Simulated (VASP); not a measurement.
Output of a VASP run:

### OSZICAR
```
       N       E                     dE             d eps       ncg     rms          rms(c)
DAV:   1     0.191693080505E+03    0.19169E+03   -0.11001E+04  1600   0.136E+03
DAV:   2    -0.188900741309E+01   -0.19358E+03   -0.19144E+03  1800   0.347E+02
DAV:   3    -0.208104705194E+02   -0.18921E+02   -0.18373E+02  2544   0.998E+01
DAV:   4    -0.213563787594E+02   -0.54591E+00   -0.54570E+00  2024   0.174E+01
DAV:   5    -0.213799636220E+02   -0.23585E-01   -0.23584E-01  2512   0.290E+00    0.124E+01
DAV:   6    -0.199441842208E+02    0.14358E+01   -0.48253E+01  2192   0.492E+01    0.120E+01
DAV:   7    -0.185554231987E+02    0.13888E+01   -0.32103E+01  2200   0.367E+01    0.506E+00
DAV:   8    -0.182605477764E+02    0.29488E+00   -0.47110E+00  2032   0.158E+01    0.219E+00
DAV:   9    -0.182068327865E+02    0.53715E-01   -0.42079E-01  2032   0.482E+00    0.556E-01
DAV:  10    -0.182074149143E+02   -0.58213E-03   -0.33324E-02  2072   0.139E+00    0.225E-01
DAV:  11    -0.182080915738E+02   -0.67666E-03   -0.18787E-02  2208   0.895E-01    0.208E-01
DAV:  12    -0.182073330689E+02    0.75850E-03   -0.41625E-03  2200   0.436E-01    0.467E-02
DAV:  13    -0.182073314913E+02    0.15776E-05   -0.11038E-04  1936   0.677E-02    0.237E-02
DAV:  14    -0.182073253944E+02    0.60969E-05   -0.85303E-05  2368   0.544E-02    0.504E-03
DAV:  15    -0.182073268798E+02   -0.14854E-05   -0.33615E-06  1640   0.155E-02    0.239E-03
DAV:  16    -0.182073270019E+02   -0.12210E-06   -0.81899E-08  1480   0.239E-03    0.192E-03
DAV:  17    -0.182073270070E+02   -0.51186E-08   -0.17083E-07  1032   0.275E-03
   1 F= -.18207327E+02 E0= -.18207416E+02  d E =0.268332E-03
```

**OUTCAR**
```
------------------------ aborting loop because EDIFF is reached ----------------------------------------
  FORCE on cell =-STRESS in cart. coord.  units (eV):
  Direction    XX          YY          ZZ          XY          YZ          ZX
  --------------------------------------------------------------------------------------
  Total        0.0717171      0.0717171     -0.0123461      0.0000000      0.0000000      0.0000000
  in kB        1.6139094      1.6139095     -0.2778353      0.0000000      0.0000000      0.0000000
  external PRESSURE =       0.9833279 kB  Pullay stress =       0.0000000 kB
  volume of cell :       71.20
      direct lattice vectors                 reciprocal lattice vectors
     1.770109849 -3.065920263  0.000000000     0.282468345 -0.163083171  0.000000000
     1.770109849  3.065920263  0.000000000     0.282468345  0.163083171  0.000000000
     0.000000000  0.000000000  6.559383928     0.000000000  0.000000000  0.152453342
  FREE ENERGIE OF THE ION-ELECTRON SYSTEM (eV)
  ---------------------------------------------------
  free  energy   TOTEN  =       -18.2073270070 eV

  energy  without entropy=      -18.2075953387  energy(sigma->0) =      -18.20741645
```
(Selected blocks of OUTCAR.)

POSCAR:
```
TiSe2
1
    1.7701098488    -3.0659202635    -0.0000000000
    1.7701098488     3.0659202635     0.0000000000
   -0.0000000000     0.0000000000     6.5593839283
Ti Se
1 2
Direct
  0.0000000000   0.0000000000   0.0000000000
  0.3333330000   0.6666670000   0.2361886263
  0.6666670000   0.3333330000   0.7638113737
```

Reconstruct the remaining input files.

This is not unique; one that fits is the input of the run itself, PBE GGA, plane waves, VASP's PBE PAW potentials (set 64).

### INCAR
```
! general
SYSTEM   =  TiSe2
PREC     =  Accurate
ENCUT    =  480
LREAL    =  F
LASPH    =  T

! electronic loop
EDIFF    =  1E-7
NELM     =  100
ALGO     =  Normal
LMAXMIX  =  4

! smearing
ISMEAR   =  1
SIGMA    =  0.1

! functional
GGA      =  PE

! ions
ISIF     =  2

! output
LWAVE    =  F
LCHARG   =  F
```

KPOINTS:
```
Automatic mesh
0
Gamma
10 10 4
0 0 0
```

POTCAR, in this order: Ti_sv Se (PBE.64 set). Program: vasp_std.

Without a dispersion term in the relaxation, distances and binding between the weakly bound layers, chains or molecules are unreliable, and so is what depends on them.

The compound is TiSe2 in the 1T layered structure. It was relaxed first, which changed the volume by +9 %.
